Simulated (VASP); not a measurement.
# Fe2WO4 (R-3m) in VASP: single point with PBE

Aim: the single point of Fe2WO4 with PBE.

Everything below comes from runs of VASP 6.6.1. Logs are shortened: lines on timing, memory, paths and dates and some standing lists are left out, and cuts for length are marked.

## Step 1: The crystal as given

The structure is trigonal, space group R-3m (No. 166). The conventional cell has a = 3.293 Å, b = 3.293 Å, c = 24.198 Å, α = 90.00°, β = 90.00°, γ = 120.00°. W (site symmetry -3m) has 6 O at 2.14 Å as nearest neighbours. Around Fe (site symmetry 3m) lie 5 O at 1.87 to 2.11 Å. O (site symmetry 3m) is surrounded by 4 Fe at 1.92 to 2.11 Å. O (site symmetry 3m) is surrounded by 1 Fe at 1.87 Å and 3 W at 2.14 Å.

The cell was built by a generator and needn't be a form met in nature.

## Step 2: Single point, PBE

INCAR

```
PREC     = Accurate       # precision mode
ENCUT    = 520            # plane-wave cutoff, eV
EDIFF    = 1E-6           # SCF threshold, eV
ISMEAR   = 1              # smearing method
SIGMA    = 0.0365         # smearing width, eV
LREAL    = False          # projectors in reciprocal space
LASPH    = True           # aspherical terms in the spheres
NELM     = 60             # most SCF steps
ALGO     = Fast           # electronic algorithm
ISIF     = 2              # what is computed and relaxed
LWAVE    = False          # write WAVECAR
LCHARG   = False          # write CHGCAR
GGA      = PE             # functional
NBANDS   = 36             # bands
```

KPOINTS

```
Automatic mesh
0
Gamma
  8 8 8
```

POSCAR

```
Fe2WO4
1.0
    3.2933710000      0.0000000000      0.0000000000
   -1.6466860000      2.8521460000      0.0000000000
    0.0000000000     -1.9014270000      8.0660790000
W Fe O
1 2 4
Direct
    0.0000000000      0.0000000000      0.0000000000
    0.2151800000      0.4303600000      0.6455400000
    0.7848200000      0.5696400000      0.3544600000
    0.1281000000      0.2562000000      0.3843000000
    0.8719000000      0.7438000000      0.6157000000
    0.2926000000      0.5852000000      0.8778000000
    0.7074000000      0.4148000000      0.1222000000
```

Potentials or basis: VASP PAW PBE potentials, release 64 (W_sv, Fe, O).

Started as:

```sh
$ cat potpaw_PBE.64/W_sv/POTCAR potpaw_PBE.64/Fe/POTCAR potpaw_PBE.64/O/POTCAR > POTCAR
$ mpirun -np 1 vasp_std > vasp.out
```

OUTCAR:

```text
PREC = Accurate
   ENCUT = 520
   EDIFF = 1E-6
   ISMEAR = 1
   LREAL = False
   LASPH = True
   NELM = 60
   ISIF = 2
   GGA = PE

 ion  position               nearest neighbor table
   1  0.000  0.000  0.000-   7 2.14   6 2.14   7 2.14   6 2.14   7 2.14   6 2.14
   2  0.215  0.430  0.646-   6 1.87   5 1.92   5 1.92   5 1.92   4 2.11   3 3.02   3 3.02   3 3.02

   3  0.785  0.570  0.354-   7 1.87   4 1.92   4 1.92   4 1.92   5 2.11   2 3.02   2 3.02   2 3.02

   4  0.128  0.256  0.384-   3 1.92   3 1.92   3 1.92   2 2.11
   5  0.872  0.744  0.616-   2 1.92   2 1.92   2 1.92   3 2.11
   6  0.293  0.585  0.878-   2 1.87   1 2.14   1 2.14   1 2.14
   7  0.707  0.415  0.122-   3 1.87   1 2.14   1 2.14   1 2.14

  LATTYP: Found a trigonal (rhomboedric) cell.
 ALAT       =     8.2871630751
 COS(alpha) =     0.9210339592

  Lattice vectors:

 A1 = (  -1.6466860000,   0.9507190000,   8.0660790000)
 A2 = (  -0.0000000000,  -1.9014270000,   8.0660790000)
 A3 = (   1.6466850000,   0.9507190000,   8.0660790000)

Analysis of symmetry for initial positions (statically):
=====================================================================
 Subroutine PRICEL returns:
 Original cell was already a primitive cell.

 Routine SETGRP: Setting up the symmetry group for a
 trigonal (rhombohedral) supercell.

 Subroutine GETGRP returns: Found 12 space group operations
 (whereof 12 operations were pure point group operations)
 out of a pool of 12 trial point group operations.

The static configuration has the point symmetry D_3d.

Analysis of symmetry for dynamics (positions and initial velocities):
=====================================================================
 Subroutine PRICEL returns:
 Original cell was already a primitive cell.

 Routine SETGRP: Setting up the symmetry group for a
 trigonal (rhombohedral) supercell.

 Subroutine GETGRP returns: Found 12 space group operations
 (whereof 12 operations were pure point group operations)
 out of a pool of 12 trial point group operations.

The dynamic configuration has the point symmetry D_3d.

 Subroutine INISYM returns: Found 12 space group operations
 (whereof 12 operations are pure point group operations),
 and found     1 'primitive' translations

----------------------------------------------------------------------------------------

                                     Primitive cell

  volume of cell :      75.7661

  direct lattice vectors                    reciprocal lattice vectors
     3.293371000  0.000000000  0.000000000     0.303640252  0.175306647  0.041325258
    -1.646686000  2.852146000  0.000000000     0.000000000  0.350613187  0.082650490
     0.000000000 -1.901427000  8.066079000     0.000000000  0.000000000  0.123975974

  length of vectors
     3.293371000  3.293373891  8.287162064     0.353040507  0.360223140  0.123975974

  position of ions in fractional coordinates (direct lattice)
     0.000000000  0.000000000  0.000000000
     0.215180000  0.430360000  0.645540000
     0.784820000  0.569640000  0.354460000
     0.128100000  0.256200000  0.384300000
     0.871900000  0.743800000  0.615700000
     0.292600000  0.585200000  0.877800000
     0.707400000  0.414800000  0.122200000

  ion indices of the primitive-cell ions
   primitive index   ion index
                 1           1
                 2           2
                 3           3
                 4           4
                 5           5
                 6           6
                 7           7

----------------------------------------------------------------------------------------

 KPOINTS: Automatic mesh

Automatic generation of k-mesh.
 Grid dimensions read from file:
 generate k-points for:    8    8    8

 Generating k-lattice:

  Cartesian coordinates                     Fractional coordinates (reciprocal lattice)
     0.037955031  0.021913331  0.005165657     0.125000000  0.000000000  0.000000000
     0.000000000  0.043826648  0.010331311     0.000000000  0.125000000 -0.000000000
     0.000000000  0.000000000  0.015496997     0.000000000  0.000000000  0.125000000

  Length of vectors
     0.044130063  0.045027893  0.015496997

  Shift w.r.t. Gamma in fractional coordinates (k-lattice)
     0.000000000  0.000000000  0.000000000

 Subroutine IBZKPT returns following result:
 ===========================================

 Found     65 irreducible k-points:

 Following reciprocal coordinates:
            Coordinates               Weight
  0.000000  0.000000  0.000000      1.000000
  0.125000 -0.000000  0.000000      6.000000
  0.250000 -0.000000  0.000000      6.000000
  0.375000 -0.000000  0.000000      6.000000
  0.500000 -0.000000  0.000000      3.000000
  0.000000  0.125000  0.000000      6.000000
[... 16 lines left out ...]
  0.125000 -0.000000  0.125000      6.000000
  0.250000 -0.000000  0.125000      6.000000
 [... further k-points ...]
   k-points           NKPTS =     65   k-points in BZ     NKDIM =     65   number of bands    NBANDS=     36
   number of dos      NEDOS =    301   number of ions     NIONS =      7
   total plane-waves  NPLWV =  36864
   dimension x,y,z NGX =    24 NGY =   24 NGZ =   64
   dimension x,y,z NGXF=    48 NGYF=   48 NGZF=  128
   ions per type =               1   2   4
   NGX,Y,Z   is equivalent  to a cutoff of  12.11, 12.11, 12.84 a.u.
   NGXF,Y,Z  is equivalent  to a cutoff of  24.23, 24.23, 25.68 a.u.
 SYSTEM =  unknown system
   PREC   = accura    normal or accurate (medium, high low for compatibility)
   ISTART =      0    job   : 0-new  1-cont  2-samecut
   ICHARG =      2    charge: 1-file 2-atom 10-const
   ISPIN  =      1    spin polarized calculation?
   LNONCOLLINEAR =      F non collinear calculations
   LSORBIT =      F    spin-orbit coupling
   LASPH  =      T    aspherical Exc in radial PAW
   ENCUT  =  520.0 eV  38.22 Ry    6.18 a.u.   6.12  6.12 15.41*2*pi/ulx,y,z
   NELM   =     60;   NELMIN=  2; NELMDL= -5     # of ELM steps
   EDIFF  = 0.1E-05   stopping-criterion for ELM
   LREAL  =      F    real-space projection
   EDIFFG = 0.1E-04   stopping-criterion for IOM
   NSW    =      0    number of steps for IOM
   IBRION =     -1    ionic relax: 0-MD 1-quasi-New 2-CG
   NFREE  =      0    steps in history (QN), initial steepest desc. (CG)
   ISIF   =      2    stress and relaxation
   ISYM   =      2    0-nonsym 1-usesym 2-fastsym
   POTIM  = 0.5000    time-step for ionic-motion
   TEBEG  =    0.0;   TEEND  =   0.0 temperature during run
   PSTRESS=    0.0 pullay stress
   NELECT =      54.0000    total number of electrons
   NUPDOWN=      -1.0000    fix difference up-down
   EMIN   =  10.00;   EMAX   =-10.00  energy-range for DOS
   EFERMI =   0.00;   METHOD = LEGACY
   ISMEAR =     1;   SIGMA  =   0.04  broadening in eV -4-tet -1-fermi 0-gaus
   EFERMI_NEDOS =   21; number of points for ismear=-14 and -15
   IALGO  =     68    algorithm
   IMIX   =      4    mixing-type and parameters
     AMIX     =   0.40;   BMIX     =  1.00
     AMIX_MAG =   1.60;   BMIX_MAG =  1.00
  volume/ion in A,a.u.               =      10.82        73.04
  Fermi-wavevector in a.u.,A,eV,Ry     =   1.462338  2.763418 29.095143  2.138433
  Thomas-Fermi vector in A             =   2.578563
   LORBIT       =      0    0 simple, 1 ext, 2 COOP (PROOUT), +10 PAW based schemes
   GGA     = PE    functional components
   LHFCALC =     F    Hartree Fock is set to
   AEXX    =    0.0000 exact exchange contribution
   IVDW    =     0    specifies the selected vdW correction
   LEPSILON=     F    determine dielectric tensor
   LRPA    =     F    only Hartree local field effects (RPA)
 non-spin polarized calculation
 RMM-DIIS sequential band-by-band and
 Methfessel and Paxton  Order N= 1 SIGMA  =   0.04
  energy-cutoff  :      520.00
  volume of cell :       75.77
 maximum number of plane-waves:      2058
   NGX = 13   NGY = 13   NGZ = 31

 number of electron      54.0000005 magnetization

 Free energy of the ion-electron system (eV)
  ---------------------------------------------------
  ext. energy  EPLUGINS =         0.00000000
  ---------------------------------------------------
  free energy    TOTEN  =       -54.71940230 eV

  energy without entropy =      -54.71755588  energy(sigma->0) =      -54.71878683

 E-fermi :   6.4925     XC(G=0): -11.8349

 val. band max:        6.4920924685   @ k =   0.2500   0.1250   0.1250
 cond. band min:       6.4928109759   @ k =   0.2500   0.1250   0.2500
 fundamental gap:      0.0007185074
 Fermi energy:         6.4924777163

 k-point     1 :       0.0000    0.0000    0.0000
  band No.  band energies     occupation
      1     -69.0609      2.00000
      2     -33.2501      2.00000
      3     -33.2501      2.00000
      4     -33.0941      2.00000
      5     -15.1642      2.00000
      6     -13.9112      2.00000
[... 28 lines left out ...]
     35      11.4739      0.00000
     36      11.6183      0.00000

 k-point     2 :       0.1250   -0.0000    0.0000
  band No.  band energies     occupation
      1     -69.0593      2.00000
      2     -33.2930      2.00000
      3     -33.2591      2.00000
      4     -33.0863      2.00000
      5     -15.0138      2.00000
      6     -13.8751      2.00000
[... 28 lines left out ...]
     35      10.0601      0.00000
     36      11.8184      0.00000

 k-point     3 :       0.2500   -0.0000    0.0000
  band No.  band energies     occupation
      1     -69.0554      2.00000
      2     -33.3948      2.00000
      3     -33.2805      2.00000
      4     -33.0674      2.00000
      5     -14.6566      2.00000
      6     -13.9857      2.00000
[... 28 lines left out ...]
     35      10.4333      0.00000
     36      12.2516      0.00000
[... 742 lines left out ...]
 k-point    23 :       0.1250   -0.0000    0.1250
  band No.  band energies     occupation
      1     -69.0593      2.00000
      2     -33.2930      2.00000
      3     -33.2591      2.00000
      4     -33.0863      2.00000
      5     -15.0049      2.00000
      6     -13.9825      2.00000
[... 28 lines left out ...]
     35      10.0917      0.00000
     36      11.3390      0.00000

 k-point    24 :       0.2500   -0.0000    0.1250
  band No.  band energies     occupation
      1     -69.0554      2.00000
      2     -33.3948      2.00000
      3     -33.2805      2.00000
      4     -33.0674      2.00000
      5     -14.6477      2.00000
      6     -14.0149      2.00000
[... 28 lines left out ...]
     35      10.6057      0.00000
     36      11.8948      0.00000

 [... further k-points ...]

------------------------ aborting loop because EDIFF is reached ----------------------------------------

  FORCE on cell =-STRESS in cart. coord.  units (eV):
  Direction    XX          YY          ZZ          XY          YZ          ZX
  --------------------------------------------------------------------------------------
  -------------------------------------------------------------------------------------
  Total       -6.6834234     -6.6834377      3.9661355      0.0000012      0.0000018     -0.0000002
  in kB     -141.3301035   -141.3304058     83.8693437      0.0000248      0.0000381     -0.0000035
  external PRESSURE =     -66.2637219 kB  Pullay stress =       0.0000000 kB

 VOLUME and BASIS-vectors are now :
 -----------------------------------------------------------------------------
  energy-cutoff  :      520.00
  volume of cell :       75.77
      direct lattice vectors                 reciprocal lattice vectors
     3.293371000  0.000000000  0.000000000     0.303640252  0.175306647  0.041325258
    -1.646686000  2.852146000  0.000000000     0.000000000  0.350613187  0.082650490
     0.000000000 -1.901427000  8.066079000     0.000000000  0.000000000  0.123975974

 POSITION                                       TOTAL-FORCE (eV/Angst)
 -----------------------------------------------------------------------------------
      0.00000      0.00000      0.00000         0.000000      0.000000     -0.000000
     -0.00000      0.00000      5.20698         0.000000     -0.000000     -0.732206
      1.64669      0.95072      2.85910        -0.000000      0.000000      0.732206
     -0.00000      0.00000      3.09979        -0.000000      0.000000      0.938604
      1.64669      0.95072      4.96628         0.000000     -0.000000     -0.938604
     -0.00000      0.00000      7.08040        -0.000000      0.000000      0.046117
      1.64669      0.95072      0.98567         0.000000     -0.000000     -0.046117
 -----------------------------------------------------------------------------------
    total drift:                               -0.000000     -0.000000     -0.000000

  FREE ENERGIE OF THE ION-ELECTRON SYSTEM (eV)
  ---------------------------------------------------
  free  energy   TOTEN  =       -54.7194022987 eV

  energy  without entropy=      -54.7175558833  energy(sigma->0) =      -54.71878683
```

Run time: 2.6 min. Hardware: 1 thread of AMD EPYC 9R45 (Zen 5), shared host; peak memory 0.27 GiB.

What came out:

```
Free energy            : -54.7194 eV
Pressure               : -6.6 GPa
Largest force          : 0.939 eV/Å
Band gap on the k mesh : none (metal or under the smearing width)
```

Forces on the atoms (eV/Å):
```
W    0.000  0.000  0.000
Fe   0.000  0.000 -0.732
Fe   0.000  0.000  0.732
O    0.000  0.000  0.939
O    0.000  0.000 -0.939
O    0.000  0.000  0.046
O    0.000  0.000 -0.046
```

Caveat: the run has no spin polarisation; semilocal functionals often make such compounds metallic where correlation or magnetic order opens a gap, which also shifts bond lengths.
